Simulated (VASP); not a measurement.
These are PBEsol GGA, VASP's PBE PAW potentials (set 64) (plane waves; VASP) values and carry that method's errors.

The input files of a VASP run:

File POSCAR:
```
Mg2Si
1
   -0.0000000000     3.1614708353     3.1614708353
    3.1614708353    -0.0000000000     3.1614708353
    3.1614708353     3.1614708353     0.0000000000
Mg Si
2 1
Direct
  0.2500000000   0.2500000000   0.2500000000
  0.7500000000   0.7500000000   0.7500000000
  1.0000000000   0.0000000000   0.0000000000
```

KPOINTS:
```
Automatic
0
gamma
  9 9 9
0 0 0
```

**INCAR**
```
SYSTEM = Mg2Si
PREC = Accurate; ENCUT = 400; LREAL = .FALSE.
LASPH = .TRUE.; NBANDS = 24
EDIFF = 1E-7; NELM = 100; ALGO = Normal
ISMEAR = 0; SIGMA = 0.01
GGA = PS
LWAVE = .FALSE.; LCHARG = .FALSE.; NEDOS = 1001
LOPTICS = .TRUE.; CSHIFT = 0.1
```

POTCAR, in this order: Mg Si (PBE.64 set). Program: vasp_std.

The run wrote:

### OUTCAR
```
 ion  position               nearest neighbor table
   1  0.250  0.250  0.250-   3 2.74   3 2.74   3 2.74   3 2.74   2 3.16   2 3.16   2 3.16   2 3.16
                             2 3.16   2 3.16
   2  0.750  0.750  0.750-   3 2.74   3 2.74   3 2.74   3 2.74   1 3.16   1 3.16   1 3.16   1 3.16
                             1 3.16   1 3.16
   3  0.000  0.000  0.000-   2 2.74   2 2.74   2 2.74   1 2.74   2 2.74   1 2.74   1 2.74   1 2.74
  LATTYP: Found a face centered cubic cell.
 ALAT       =     6.3229416706
 Subroutine PRICEL returns:
 Original cell was already a primitive cell.
 Subroutine GETGRP returns: Found 48 space group operations
The static configuration has the point symmetry O_h .
The dynamic configuration has the point symmetry O_h .
 Subroutine INISYM returns: Found 48 space group operations
 Subroutine IBZKPT returns following result:
 Found     35 irreducible k-points:

 Following reciprocal coordinates:
            Coordinates               Weight
  0.000000  0.000000  0.000000      1.000000
  0.111111  0.000000  0.000000      8.000000
  0.222222  0.000000  0.000000      8.000000
  0.333333  0.000000  0.000000      8.000000
  0.444444  0.000000  0.000000      8.000000
  0.111111  0.111111  0.000000      6.000000
  0.222222  0.111111  0.000000     24.000000
  0.333333  0.111111  0.000000     24.000000
  0.444444  0.111111  0.000000     24.000000
 -0.444444  0.111111  0.000000     24.000000
 -0.333333  0.111111  0.000000     24.000000
 -0.222222  0.111111  0.000000     24.000000
 -0.111111  0.111111  0.000000     12.000000
  0.222222  0.222222  0.000000      6.000000
  0.333333  0.222222  0.000000     24.000000
  0.444444  0.222222  0.000000     24.000000
 -0.444444  0.222222  0.000000     24.000000
 -0.333333  0.222222  0.000000     24.000000
 -0.222222  0.222222  0.000000     12.000000
  0.333333  0.333333  0.000000      6.000000
  0.444444  0.333333  0.000000     24.000000
...
```

OSZICAR:
```
       N       E                     dE             d eps       ncg     rms          rms(c)
DAV:   1     0.401507681440E+01    0.40151E+01   -0.20896E+03  1680   0.195E+02
DAV:   2    -0.981233264522E+01   -0.13827E+02   -0.13065E+02  2128   0.455E+01
DAV:   3    -0.102160753419E+02   -0.40374E+00   -0.40129E+00  2224   0.549E+00
DAV:   4    -0.102181339075E+02   -0.20586E-02   -0.20584E-02  1880   0.467E-01
DAV:   5    -0.102181518963E+02   -0.17989E-04   -0.17989E-04  2224   0.428E-02    0.351E+00
DAV:   6    -0.974671948934E+01    0.47143E+00   -0.55495E-01  2056   0.147E+00    0.197E+00
DAV:   7    -0.967414506107E+01    0.72574E-01   -0.21189E-01  2104   0.962E-01    0.821E-01
DAV:   8    -0.967114387407E+01    0.30012E-02   -0.89677E-03  1864   0.259E-01    0.200E-01
DAV:   9    -0.967110083434E+01    0.43040E-04   -0.13679E-04  2136   0.324E-02    0.142E-01
DAV:  10    -0.967111550549E+01   -0.14671E-04   -0.63981E-05  2016   0.180E-02    0.775E-02
DAV:  11    -0.967110949332E+01    0.60122E-05   -0.79037E-06  1976   0.650E-03    0.189E-02
DAV:  12    -0.967110912708E+01    0.36624E-06   -0.80780E-07  2096   0.207E-03    0.565E-03
DAV:  13    -0.967110897174E+01    0.15534E-06   -0.36433E-08  1328   0.540E-04    0.227E-03
DAV:  14    -0.967110897498E+01   -0.32366E-08   -0.33704E-09  1184   0.158E-04
   1 F= -.96711090E+01 E0= -.96711090E+01  d E =-.314823E-21
 imaginary and real dielectric function
```

### OUTCAR
```
------------------------ aborting loop because EDIFF is reached ----------------------------------------
  FORCE on cell =-STRESS in cart. coord.  units (eV):
  Direction    XX          YY          ZZ          XY          YZ          ZX
  --------------------------------------------------------------------------------------
  Total        0.0215947      0.0215947      0.0215947      0.0000000      0.0000000     -0.0000000
  in kB        0.5474704      0.5474704      0.5474704      0.0000000      0.0000000     -0.0000000
  external PRESSURE =       0.5474704 kB  Pullay stress =       0.0000000 kB
  volume of cell :       63.20
      direct lattice vectors                 reciprocal lattice vectors
     0.000000000  3.161470835  3.161470835    -0.158154235  0.158154235  0.158154235
     3.161470835  0.000000000  3.161470835     0.158154235 -0.158154235  0.158154235
     3.161470835  3.161470835  0.000000000     0.158154235  0.158154235 -0.158154235
  FREE ENERGIE OF THE ION-ELECTRON SYSTEM (eV)
  ---------------------------------------------------
  free  energy   TOTEN  =        -9.6711089750 eV

  energy  without entropy=       -9.6711089750  energy(sigma->0) =       -9.67110897

 plasma frequency squared (from intraband transitions) (eV^2)
  --------------------------------------------------------------------------------------
       0.000       0.000       0.000
       0.000       0.000       0.000
       0.000       0.000       0.000

 plasma frequency squared (from interband transitions, int dw w eps(2)(w)) (eV^2)
  --------------------------------------------------------------------------------------
     163.990       0.000      -0.000       0.000       0.000      -0.000
      -0.000      -0.000     163.990       0.000       0.000       0.000
       0.000       0.000       0.000      -0.000     163.990       0.000
```
(Selected blocks of OUTCAR.)

**OUTCAR**
```
 val. band max:        3.6328470139   @ k =   0.0000   0.0000   0.0000

 cond. band min:       3.8227833582   @ k =   0.4444   0.4444   0.0000


 Fermi energy:         3.6951683031

 k-point     1 :       0.0000    0.0000    0.0000
  band No.  band energies     occupation
      1      -5.5442      2.00000
      2       3.6328      2.00000
      3       3.6328      2.00000
      4       3.6328      2.00000
      5       5.5252      0.00000
      6       6.1944      0.00000
      7       6.1944      0.00000
      8       6.1944      0.00000
      9       9.2694      0.00000
     10       9.2694      0.00000
     11      10.2429      0.00000
     12      10.9243      0.00000
     13      10.9243      0.00000
     14      10.9243      0.00000
     15      14.8368      0.00000
     16      20.6512      0.00000
     17      20.6512      0.00000
     18      20.6512      0.00000
     19      22.3931      0.00000
     20      22.3931      0.00000
     21      22.6232      0.00000
     22      22.6232      0.00000
     23      22.6232      0.00000
     24      25.1279      0.00000

 k-point     2 :       0.1111    0.0000    0.0000
  band No.  band energies     occupation
      1      -5.4314      2.00000
      2       2.6527      2.00000
      3       3.5048      2.00000
      4       3.5048      2.00000
      5       5.7165      0.00000
      6       6.4235      0.00000
      7       6.4235      0.00000
      8       6.7803      0.00000
      9       8.7406      0.00000
     10       8.7406      0.00000
     11      10.4673      0.00000
     12      10.9468      0.00000
     13      11.8562      0.00000
     14      11.8562      0.00000
     15      15.4942      0.00000
     16      19.4524      0.00000
     17      19.4524      0.00000
     18      19.5616      0.00000
     19      21.8217      0.00000
     20      21.8217      0.00000
     21      23.0580      0.00000
     22      23.0580      0.00000
     23      23.5402      0.00000
     24      25.2552      0.00000
...
```

The dielectric response may not be converged in the k-mesh; for small gaps it tends to come out too large.

The compound is Mg2Si in the antifluorite structure. It was relaxed first.
